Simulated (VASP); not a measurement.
# GaAg2 (P6/mmm) in VASP: further runs

The runs below take GaAg2 through single point, relaxation of cell and atoms, with PBE.

Everything below comes from runs of VASP 6.6.1. Logs are shortened: lines on timing, memory, paths and dates and some standing lists are left out, and cuts for length are marked.

**1. The cell of the first run**

Symmetry: P6/mmm, No. 191, hexagonal system. Conventional cell: a = 4.773 Å, b = 4.773 Å, c = 2.796 Å, α = 90.00°, β = 90.00°, γ = 120.00°. Within 3.7 Å of Ga (site symmetry 6/mmm) lie 2 Ga at 2.80 Å and 12 Ag at 3.09 Å. Within 3.6 Å of Ag (site symmetry -6m2) lie 5 Ag at 2.76 to 2.80 Å and 6 Ga at 3.09 Å.

The cell was built from a structure type or drawn by symmetry, and may not be a known phase.

**2. Single point, PBE**

INCAR reads:

```
SYSTEM = GaAg2
PREC = Accurate
ENCUT = 520
EDIFF = 1E-6
ISMEAR = 0
SIGMA = 0.1
LREAL = .FALSE.
LASPH = .TRUE.
NELM = 100
ALGO = Normal
ISIF = 2
LWAVE = .FALSE.
LCHARG = .FALSE.
GGA = PE
NBANDS = 24
```

KPOINTS reads:

```
Automatic mesh
0
G
  12 12 16
  0 0 0
```

POSCAR reads:

```
GaAg2
1.0
    4.7729807728      0.0000000000      0.0000000000
   -2.3864903864      4.1335226010      0.0000000000
    0.0000000000      0.0000000000      2.7958563354
Ga Ag
1 2
Direct
    0.0000000000      0.0000000000      0.0000000000
    0.3333333333      0.6666666667      0.5000000000
    0.6666666667      0.3333333333      0.5000000000
```

Potentials or basis: VASP PAW PBE potentials, release 64 (Ga_d, Ag).

Command:

```bash
> cat potpaw_PBE.64/Ga_d/POTCAR potpaw_PBE.64/Ag/POTCAR > POTCAR
> mpirun -np 1 vasp_std > vasp.out
```

OUTCAR:

```text
SYSTEM = GaAg2
   PREC = Accurate
   ENCUT = 520
   EDIFF = 1E-6
   ISMEAR = 0
   LREAL = .FALSE.
   LASPH = .TRUE.
   NELM = 100
   ISIF = 2
   GGA = PE

 ion  position               nearest neighbor table
   1  0.000  0.000  0.000-   2 3.09   3 3.09   2 3.09   3 3.09   2 3.09   2 3.09   3 3.09   3 3.09
                             3 3.09   3 3.09   2 3.09   2 3.09
   2  0.333  0.667  0.500-   3 2.76   3 2.76   3 2.76   1 3.09   1 3.09   1 3.09   1 3.09   1 3.09
                             1 3.09
   3  0.667  0.333  0.500-   2 2.76   2 2.76   2 2.76   1 3.09   1 3.09   1 3.09   1 3.09   1 3.09
                             1 3.09

  LATTYP: Found a hexagonal cell.
 ALAT       =     4.7729807728
 C/A-ratio  =     0.5857673577

  Lattice vectors:

 A1 = (   4.7729807728,   0.0000000000,   0.0000000000)
 A2 = (  -2.3864903864,   4.1335226010,   0.0000000000)
 A3 = (   0.0000000000,   0.0000000000,   2.7958563354)

Analysis of symmetry for initial positions (statically):
=====================================================================
 Subroutine PRICEL returns:
 Original cell was already a primitive cell.

 Routine SETGRP: Setting up the symmetry group for a
 hexagonal supercell.

 Subroutine GETGRP returns: Found 24 space group operations
 (whereof 24 operations were pure point group operations)
 out of a pool of 24 trial point group operations.

The static configuration has the point symmetry D_6h.

Analysis of symmetry for dynamics (positions and initial velocities):
=====================================================================
 Subroutine PRICEL returns:
 Original cell was already a primitive cell.

 Routine SETGRP: Setting up the symmetry group for a
 hexagonal supercell.

 Subroutine GETGRP returns: Found 24 space group operations
 (whereof 24 operations were pure point group operations)
 out of a pool of 24 trial point group operations.

The dynamic configuration has the point symmetry D_6h.

 Subroutine INISYM returns: Found 24 space group operations
 (whereof 24 operations are pure point group operations),
 and found     1 'primitive' translations

----------------------------------------------------------------------------------------

                                     Primitive cell

  volume of cell :      55.1601
[... 86 lines left out ...]
   LNONCOLLINEAR =      F non collinear calculations
   LSORBIT =      F    spin-orbit coupling
   LASPH  =      T    aspherical Exc in radial PAW
   ENCUT  =  520.0 eV  38.22 Ry    6.18 a.u.   8.87  8.87  5.20*2*pi/ulx,y,z
   NELM   =    100;   NELMIN=  2; NELMDL= -5     # of ELM steps
   EDIFF  = 0.1E-05   stopping-criterion for ELM
   LREAL  =      F    real-space projection
   EDIFFG = 0.1E-04   stopping-criterion for IOM
   NSW    =      0    number of steps for IOM
   IBRION =     -1    ionic relax: 0-MD 1-quasi-New 2-CG
   NFREE  =      0    steps in history (QN), initial steepest desc. (CG)
   ISIF   =      2    stress and relaxation
   ISYM   =      2    0-nonsym 1-usesym 2-fastsym
   POTIM  = 0.5000    time-step for ionic-motion
   TEBEG  =    0.0;   TEEND  =   0.0 temperature during run
   PSTRESS=    0.0 pullay stress
   NELECT =      35.0000    total number of electrons
   NUPDOWN=      -1.0000    fix difference up-down
   EMIN   =  10.00;   EMAX   =-10.00  energy-range for DOS
   EFERMI =   0.00;   METHOD = LEGACY
   ISMEAR =     0;   SIGMA  =   0.10  broadening in eV -4-tet -1-fermi 0-gaus
   EFERMI_NEDOS =   21; number of points for ismear=-14 and -15
   IALGO  =     38    algorithm
   IMIX   =      4    mixing-type and parameters
     AMIX     =   0.40;   BMIX     =  1.00
     AMIX_MAG =   1.60;   BMIX_MAG =  1.00
  volume/ion in A,a.u.               =      18.39       124.08
  Fermi-wavevector in a.u.,A,eV,Ry     =   1.406768  2.658407 26.925888  1.978997
  Thomas-Fermi vector in A             =   2.529095
   LORBIT       =      0    0 simple, 1 ext, 2 COOP (PROOUT), +10 PAW based schemes
   GGA     = PE    functional components
   LHFCALC =     F    Hartree Fock is set to
   AEXX    =    0.0000 exact exchange contribution
   IVDW    =     0    specifies the selected vdW correction
   LEPSILON=     F    determine dielectric tensor
   LRPA    =     F    only Hartree local field effects (RPA)
 non-spin polarized calculation
 Gauss-broadening in eV      SIGMA  =   0.10
  energy-cutoff  :      520.00
  volume of cell :       55.16
 maximum number of plane-waves:      1504
 NGX is ok and might be reduce to    36
   NGX = 17   NGY = 17   NGZ = 11

 number of electron      34.9999996 magnetization

 Free energy of the ion-electron system (eV)
  ---------------------------------------------------
  ext. energy  EPLUGINS =         0.00000000
  ---------------------------------------------------
  free energy    TOTEN  =        -8.05108430 eV

  energy without entropy =       -8.04868633  energy(sigma->0) =       -8.04988531

 E-fermi :   7.0976     XC(G=0): -11.5605

 val. band max:        7.0768196006   @ k =   0.4167   0.0833   0.5000
 cond. band min:       7.1054410179   @ k =   0.2500   0.2500   0.3750
 fundamental gap:      0.0286214173
 Fermi energy:         7.0976158214

 k-point     1 :       0.0000    0.0000    0.0000
  band No.  band energies     occupation
      1      -8.0021      2.00000
      2      -7.8186      2.00000
      3      -7.8186      2.00000
      4      -7.7295      2.00000
      5      -7.7295      2.00000
      6      -2.1652      2.00000
[... 637 lines left out ...]
     23      16.5485      0.00000
     24      18.7757      0.00000

 [... further k-points ...]

------------------------ aborting loop because EDIFF is reached ----------------------------------------

  FORCE on cell =-STRESS in cart. coord.  units (eV):
  Direction    XX          YY          ZZ          XY          YZ          ZX
  --------------------------------------------------------------------------------------
  -------------------------------------------------------------------------------------
  Total       -0.0156502     -0.0156502     -0.0222198      0.0000000     -0.0000000      0.0000000
  in kB       -0.4545756     -0.4545756     -0.6453945      0.0000000     -0.0000000      0.0000000
  external PRESSURE =      -0.5181819 kB  Pullay stress =       0.0000000 kB

 VOLUME and BASIS-vectors are now :
 -----------------------------------------------------------------------------
  energy-cutoff  :      520.00
  volume of cell :       55.16
      direct lattice vectors                 reciprocal lattice vectors
     4.772980773  0.000000000  0.000000000     0.209512681  0.120962203  0.000000000
    -2.386490386  4.133522601  0.000000000     0.000000000  0.241924406  0.000000000
     0.000000000  0.000000000  2.795856335     0.000000000  0.000000000  0.357672169

 POSITION                                       TOTAL-FORCE (eV/Angst)
 -----------------------------------------------------------------------------------
      0.00000      0.00000      0.00000        -0.000000      0.000000      0.000000
     -0.00000      2.75568      1.39793         0.000000     -0.000000     -0.000000
      2.38649      1.37784      1.39793        -0.000000      0.000000      0.000000
 -----------------------------------------------------------------------------------
    total drift:                                0.000000      0.000000     -0.000000

  FREE ENERGIE OF THE ION-ELECTRON SYSTEM (eV)
  ---------------------------------------------------
  free  energy   TOTEN  =        -8.0510842967 eV

  energy  without entropy=       -8.0486863262  energy(sigma->0) =       -8.04988531
```

OSZICAR:

```text
N       E                     dE             d eps       ncg     rms          rms(c)
DAV:   1     0.237438723635E+03    0.23744E+03   -0.17347E+04  8960   0.210E+03
DAV:   2     0.613834435318E+01   -0.23130E+03   -0.21866E+03  8616   0.448E+02
DAV:   3    -0.846966343382E+01   -0.14608E+02   -0.14486E+02  9696   0.950E+01
DAV:   4    -0.868657680448E+01   -0.21691E+00   -0.21688E+00  9080   0.116E+01
DAV:   5    -0.869065032592E+01   -0.40735E-02   -0.40735E-02  9904   0.152E+00    0.685E+00
DAV:   6    -0.807846142504E+01    0.61219E+00   -0.21923E+00  8632   0.133E+01    0.503E+00
DAV:   7    -0.806098731897E+01    0.17474E-01   -0.60256E-02  8896   0.260E+00    0.282E+00
DAV:   8    -0.805127859528E+01    0.97087E-02   -0.66728E-03 12320   0.803E-01    0.107E-01
DAV:   9    -0.805107539448E+01    0.20320E-03   -0.12958E-03 10536   0.485E-01    0.303E-02
DAV:  10    -0.805107825001E+01   -0.28555E-05   -0.57718E-05  9136   0.791E-02    0.146E-02
DAV:  11    -0.805108408278E+01   -0.58328E-05   -0.66170E-06 11272   0.248E-02    0.260E-03
DAV:  12    -0.805108429670E+01   -0.21392E-06   -0.11264E-07  5112   0.374E-03
   1 F= -.80510843E+01 E0= -.80498853E+01  d E =-.239797E-02
```

stdout:

```text
POSCAR found type information on POSCAR GaAg
 POSCAR found :  2 types and       3 ions
 scaLAPACK will be used
 LDA part: xc-table for (Slater+PW92), standard interpolation
 POSCAR, INCAR and KPOINTS ok, starting setup
 FFT: planning ... GRIDC
 FFT: planning ... GRID_SOFT
 FFT: planning ... GRID
 WAVECAR not read
 entering main loop
```

It took 61 s on 1 thread of Intel Xeon 6975P-C (Granite Rapids), shared host; peak memory 0.34 GiB.

Results:

| Property | Result |
| --- | --- |
| Free energy | -8.0511 eV |
| Pressure | -0.1 GPa |
| Band gap on the k mesh | zero (an odd number of electrons rules out a gap without spin polarisation) |

(Part 1 of 2 ends here.)
